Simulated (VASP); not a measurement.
Calculation: revPBE GGA, VASP's PBE PAW potentials (set 64) (plane waves; VASP).

VASP ran on this input.

File POSCAR:
```
PtTe2
1
    2.0476795695    -3.5466846568     0.0000000000
    2.0476795695     3.5466846568     0.0000000000
    0.0000000000     0.0000000000     5.5534456491
Te Pt
2 1
Direct
  0.3333330000   0.6666670000   0.2463861417
  0.6666670000   0.3333330000   0.7536138583
  0.0000000000   0.0000000000   1.0000000000
```

**INCAR**
```
SYSTEM=PtTe2
PREC=Accurate; ENCUT=520; LREAL=F
LASPH=T
EDIFF=1E-7; NELM=100; ALGO=Normal
LMAXMIX=6
ISMEAR=1; SIGMA=0.1
GGA=RE
IBRION=2; NSW=30; ISIF=4
EDIFFG=-0.01
LWAVE=F; LCHARG=F
```

### KPOINTS
```
Automatic mesh
0
Gamma
9 9 6
0 0 0
```

POTCAR, in this order: Te Pt (PBE.64 set). Program: vasp_std.

Unless said otherwise, spin-orbit coupling is left out, though it shifts the bands of the heavy elements here.

Q: What does the run give for the energy per atom (σ→0), band gap (on the k-mesh)?

A: 
```yaml
energy per atom (σ→0): -4.133 eV/atom
band gap (on the k-mesh): none (metal, semimetal or under 0.01 eV)
```

File OSZICAR:
```
...
       N       E                     dE             d eps       ncg     rms          rms(c)
DAV:   1    -0.123989103345E+02   -0.13402E-03   -0.45917E-03  1937   0.485E-01    0.610E-02
DAV:   2    -0.123988456283E+02    0.64706E-04   -0.19595E-04  2028   0.111E-01    0.339E-02
DAV:   3    -0.123988328739E+02    0.12754E-04   -0.28866E-05  2196   0.486E-02    0.150E-02
DAV:   4    -0.123988287033E+02    0.41706E-05   -0.12863E-05  2126   0.262E-02    0.118E-02
DAV:   5    -0.123988286065E+02    0.96805E-07   -0.14014E-06  2119   0.929E-03    0.200E-03
DAV:   6    -0.123988286024E+02    0.41400E-08   -0.10056E-07  1315   0.257E-03
   2 F= -.12398829E+02 E0= -.12398352E+02  d E =-.522597E-04
```

The compound is PtTe2 in the 1T layered structure. This run relaxes it. Symmetry was kept, so distortions that lower it aren't found.
